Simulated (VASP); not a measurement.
VASP runs on Al₃Sc (L1_2) share one base input (PBE GGA, plane waves, VASP's PBE PAW potentials (set 64)) and change the settings named in each case.

File KPOINTS:
```
Regular mesh
0
gamma
  7 7 7
0 0 0
```

### POSCAR
```
Al3Sc
1
    4.1380510000     0.0000000000     0.0000000000
    0.0000000000     4.0999910000     0.0000000000
    0.0000000000     0.0000000000     4.1803850000
Sc Al
1 3
Direct
  0.0000000000   0.0000000000   0.0000000000
  0.0000000000   0.5000000000   0.5000000000
  0.5000000000   0.0000000000   0.5000000000
  0.5206350000   0.5000000000   0.0000000000
```

### INCAR
```
! general
SYSTEM =Al3Sc
PREC   =Accurate
ENCUT  =400
LREAL  =.FALSE.
LASPH  =.TRUE.

! electronic loop
EDIFF  =1E-6
NELM   =100
ALGO   =Normal
LMAXMIX=4

! smearing
ISMEAR =1
SIGMA  =0.1

! functional
GGA    =PE

! ions
ISIF   =2

! output
LWAVE  =.FALSE.
LCHARG =.FALSE.
```

POTCAR, in this order: Sc_sv Al (PBE.64 set). Program: vasp_std.

```csv
change,electronic steps
base run,13
"AMIX = 0.2, BMIX = 1.0, IMIX = 4",16
"AMIX = 0.2, BMIX = 3.0, IMIX = 1",56
"AMIX = 1.0, BMIX = 3.0, IMIX = 1",15
"AMIX = 0.6, BMIX = 3.0, IMIX = 1",23
"AMIX = 0.6, BMIX = 0.0001, IMIX = 1 (crashed)",65
```

Left out are runs that ran out of time, are held back, or changed the cell or the kind of run, fixed moments of cells without a moment, rows past the twelfth, gaps on odd meshes, pressures of charged cells and columns that move by less than the noise.

The compound is Al3Sc in the L1_2 structure. The cell was not relaxed at this level, it is distorted from the ideal structure.
